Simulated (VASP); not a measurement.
All values below come from r2SCAN meta-GGA, VASP's PBE PAW potentials (set 64) (plane waves; VASP 6.6.1).

Input for VASP

**KPOINTS**
```
Automatic mesh
0
Gamma
10 10 10
0 0 0
```

### INCAR
```
SYSTEM = LiH
PREC = Accurate
ENCUT = 600
EDIFF = 1E-7
NELM = 100
ALGO = Normal
LREAL = .FALSE.
LASPH = .TRUE.
ISMEAR = 0
SIGMA = 0.05
METAGGA = R2SCAN
LMIXTAU = .TRUE.
LWAVE = .FALSE.
LCHARG = .FALSE.
ISIF = 2
```

**POSCAR**
```
LiH
1
    0.0000000000     1.9970481040     1.9970481040
    1.9970481040     0.0000000000     1.9970481040
    1.9970481040     1.9970481040     0.0000000000
Li H
1 1
Direct
  0.0000000000   0.0000000000   0.0000000000
  0.5000000000   0.5000000000   0.5000000000
```

POTCAR, in this order: Li_sv H (PBE.64 set). Program: vasp_std.

The resulting files:

**OSZICAR**
```
       N       E                     dE             d eps       ncg     rms          rms(c)
DAV:   1    -0.179636661323E+01   -0.17964E+01   -0.16656E+03   570   0.694E+02
DAV:   2    -0.726146089738E+01   -0.54651E+01   -0.54382E+01   756   0.778E+01
DAV:   3    -0.740952379439E+01   -0.14806E+00   -0.14806E+00   678   0.118E+01
DAV:   4    -0.741322624263E+01   -0.37024E-02   -0.37024E-02   744   0.153E+00
DAV:   5    -0.741324926834E+01   -0.23026E-04   -0.23026E-04   714   0.112E-01    0.274E+00
DAV:   6    -0.687559695955E+01    0.53765E+00   -0.19066E-01   846   0.388E+00    0.184E+00
DAV:   7    -0.714908000640E+01   -0.27348E+00   -0.90668E-01   750   0.506E+00    0.105E+00
DAV:   8    -0.665906514779E+01    0.49001E+00   -0.23556E-01   576   0.481E+00    0.247E-01
DAV:   9    -0.679787789452E+01   -0.13881E+00   -0.84146E-02   576   0.383E+00    0.102E-01
DAV:  10    -0.681989447638E+01   -0.22017E-01   -0.26431E-02   576   0.152E+00    0.121E-01
DAV:  11    -0.681995275899E+01   -0.58283E-04   -0.11731E-03   732   0.340E-01    0.415E-02
DAV:  12    -0.681977034506E+01    0.18241E-03   -0.13127E-04   594   0.183E-01    0.246E-02
DAV:  13    -0.681993335720E+01   -0.16301E-03   -0.17517E-04   564   0.157E-01    0.302E-03
DAV:  14    -0.681994687672E+01   -0.13520E-04   -0.14276E-05   588   0.511E-02    0.143E-03
DAV:  15    -0.681994769489E+01   -0.81817E-06   -0.17664E-06   696   0.137E-02    0.734E-04
DAV:  16    -0.681994746634E+01    0.22855E-06   -0.20944E-07   600   0.800E-03    0.640E-04
DAV:  17    -0.681994903097E+01   -0.15646E-05   -0.46038E-07   594   0.780E-03    0.884E-05
DAV:  18    -0.681994886940E+01    0.16156E-06   -0.93926E-09   420   0.118E-03    0.652E-05
DAV:  19    -0.681994895848E+01   -0.89071E-07   -0.13540E-09   300   0.351E-04
   1 F= -.68199490E+01 E0= -.68199490E+01  d E =-.731769E-25
```

OUTCAR:
```
------------------------ aborting loop because EDIFF is reached ----------------------------------------
  FORCE on cell =-STRESS in cart. coord.  units (eV):
  Direction    XX          YY          ZZ          XY          YZ          ZX
  --------------------------------------------------------------------------------------
  Total       -0.0052067     -0.0052067     -0.0052067      0.0000000      0.0000000      0.0000000
  in kB       -0.5236931     -0.5236931     -0.5236931      0.0000000      0.0000000      0.0000000
  external PRESSURE =      -0.5236931 kB  Pullay stress =       0.0000000 kB
  volume of cell :       15.93
      direct lattice vectors                 reciprocal lattice vectors
     0.000000000  1.997048104  1.997048104    -0.250369532  0.250369532  0.250369532
     1.997048104  0.000000000  1.997048104     0.250369532 -0.250369532  0.250369532
     1.997048104  1.997048104  0.000000000     0.250369532  0.250369532 -0.250369532
  FREE ENERGIE OF THE ION-ELECTRON SYSTEM (eV)
  ---------------------------------------------------
  free  energy   TOTEN  =        -6.8199489585 eV

  energy  without entropy=       -6.8199489585  energy(sigma->0) =       -6.81994896
```
(Selected blocks of OUTCAR.)

The compound is LiH in the rock salt structure. The cell was relaxed first with PBE, not r2SCAN, which changed the volume by -6 % from the starting guess.
